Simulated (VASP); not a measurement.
Level of theory: r2SCAN meta-GGA, VASP's PBE PAW potentials (set 64) (plane waves; VASP).

The input files of a VASP run:

### INCAR
```
SYSTEM = SrO
PREC = Accurate
ENCUT = 600
EDIFF = 1E-7
NELM = 100
ALGO = Normal
LREAL = .FALSE.
LASPH = .TRUE.
ISMEAR = 0
SIGMA = 0.05
METAGGA = R2SCAN
LMIXTAU = .TRUE.
LMAXMIX = 4
LWAVE = .FALSE.
LCHARG = .FALSE.
ISIF = 2
```

### POSCAR
```
SrO
1.0
  0.0000000000   2.6363317961   2.5846390158
  2.5846390158   0.0000000000   2.5846390158
  2.5846390158   2.6363317961   0.0000000000
Sr O
1 1
Direct
  0.0000000000   0.0000000000   0.0000000000
  0.5000000000   0.5000000000   0.5000000000
```

### KPOINTS
```
K-points
0
gamma
  8 8 8
0 0 0
```

POTCAR, in this order: Sr_sv O (PBE.64 set). Program: vasp_std.

The run wrote:

File OSZICAR:
```
       N       E                     dE             d eps       ncg     rms          rms(c)
DAV:   1     0.648998284310E+02    0.64900E+02   -0.96546E+03  1416   0.148E+03
DAV:   2    -0.306665975187E+02   -0.95566E+02   -0.88035E+02  1992   0.272E+02
DAV:   3    -0.345874469601E+02   -0.39208E+01   -0.38921E+01  1916   0.537E+01
DAV:   4    -0.347070279116E+02   -0.11958E+00   -0.11953E+00  1988   0.803E+00
DAV:   5    -0.347081520346E+02   -0.11241E-02   -0.11241E-02  1880   0.768E-01    0.154E+01
DAV:   6    -0.268817045589E+02    0.78264E+01   -0.68098E+00  1720   0.211E+01    0.142E+01
DAV:   7    -0.268253201224E+02    0.56384E-01   -0.45637E-01  1808   0.741E+00    0.833E+00
DAV:   8    -0.280941667206E+02   -0.12688E+01   -0.47188E-01  1456   0.932E+00    0.124E+00
DAV:   9    -0.267349783857E+02    0.13592E+01   -0.32941E-01  1460   0.795E+00    0.375E-01
DAV:  10    -0.270542840159E+02   -0.31931E+00   -0.16325E-01  1468   0.496E+00    0.241E-01
DAV:  11    -0.270475369142E+02    0.67471E-02   -0.37900E-03  1960   0.877E-01    0.160E-01
DAV:  12    -0.270478545743E+02   -0.31766E-03   -0.23507E-03  1772   0.626E-01    0.158E-01
DAV:  13    -0.270491687644E+02   -0.13142E-02   -0.74327E-04  1508   0.392E-01    0.806E-02
DAV:  14    -0.270512176031E+02   -0.20488E-02   -0.86114E-04  1464   0.431E-01    0.146E-01
DAV:  15    -0.270515193636E+02   -0.30176E-03   -0.29321E-04  1504   0.247E-01    0.205E-02
DAV:  16    -0.270517453832E+02   -0.22602E-03   -0.96555E-05  1484   0.127E-01    0.290E-02
DAV:  17    -0.270517504957E+02   -0.51125E-05   -0.12676E-05  1928   0.397E-02    0.234E-02
DAV:  18    -0.270517720410E+02   -0.21545E-04   -0.41615E-06  1496   0.274E-02    0.155E-02
DAV:  19    -0.270517738597E+02   -0.18187E-05   -0.62878E-06  1660   0.298E-02    0.562E-03
DAV:  20    -0.270517740762E+02   -0.21653E-06   -0.75295E-07  1908   0.805E-03    0.464E-03
DAV:  21    -0.270517743345E+02   -0.25825E-06   -0.71354E-08   832   0.284E-03    0.445E-03
DAV:  22    -0.270517737680E+02    0.56648E-06   -0.70937E-08   888   0.319E-03    0.117E-03
DAV:  23    -0.270517743744E+02   -0.60641E-06   -0.85271E-08  1004   0.395E-03    0.656E-04
DAV:  24    -0.270517742361E+02    0.13830E-06   -0.35298E-08  1000   0.255E-03    0.477E-04
DAV:  25    -0.270517744535E+02   -0.21739E-06   -0.68175E-09   788   0.999E-04    0.102E-04
DAV:  26    -0.270517744453E+02    0.81877E-08   -0.12092E-09   780   0.311E-04
   1 F= -.27051774E+02 E0= -.27051774E+02  d E =-.750806E-18
```

### OUTCAR
```
------------------------ aborting loop because EDIFF is reached ----------------------------------------
  FORCE on cell =-STRESS in cart. coord.  units (eV):
  Direction    XX          YY          ZZ          XY          YZ          ZX
  --------------------------------------------------------------------------------------
  Total       -0.2179798     -0.7306087     -0.2179798      0.0000000     -0.0000000      0.0000000
  in kB       -9.9150979    -33.2326936     -9.9150979      0.0000000     -0.0000000      0.0000000
  external PRESSURE =     -17.6876298 kB  Pullay stress =       0.0000000 kB
  volume of cell :       35.22
      direct lattice vectors                 reciprocal lattice vectors
     0.000000000  2.636331796  2.584639016    -0.193450612  0.189657463  0.193450612
     2.584639016  0.000000000  2.584639016     0.193450612 -0.189657463  0.193450612
     2.584639016  2.636331796  0.000000000     0.193450612  0.189657463 -0.193450612
  FREE ENERGIE OF THE ION-ELECTRON SYSTEM (eV)
  ---------------------------------------------------
  free  energy   TOTEN  =       -27.0517744453 eV

  energy  without entropy=      -27.0517744453  energy(sigma->0) =      -27.05177445
```
(Selected blocks of OUTCAR.)

The compound is SrO in the rock salt structure. This cell was strained or had an atom moved on purpose.
